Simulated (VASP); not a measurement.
Given:

```
CELL_PARAMETERS angstrom
      3.90444     0.00000     0.00000
      0.00000     3.90444     0.00000
      0.00000     0.00000     3.90444
ATOMIC_POSITIONS crystal
  Nb 0.00000 0.00000 0.00000
  Ir 0.50000 0.50000 0.00000
  Ir 0.00000 0.50000 0.50000
  Ir 0.50000 0.00000 0.50000
```

Calculation: r2SCAN meta-GGA, VASP's PBE PAW potentials (set 64) (plane waves; VASP). Numerical set-up: 480 eV cut-off, 8×8×8 Γ-centred mesh, first-order Methfessel-Paxton smearing of 0.10 eV, potentials Nb_sv Ir.

Unless said otherwise, spin-orbit coupling is left out, though it shifts the bands of the heavy elements here.

Problem. Estimate the energy per atom (σ→0), band gap (on the k-mesh) with the smallest direct gap where there is one.

Solution. 
* **band gap (on the k-mesh)**: none (metal, semimetal or under 0.01 eV)
* **energy per atom (σ→0)**: -4455.6 kJ/mol-atom

Only differences to runs with the same potentials and settings are physical.

The structure comes from a computed database's NbIr3 entry (Pm-3m); how it stands against other phases isn't given here. It was relaxed first.
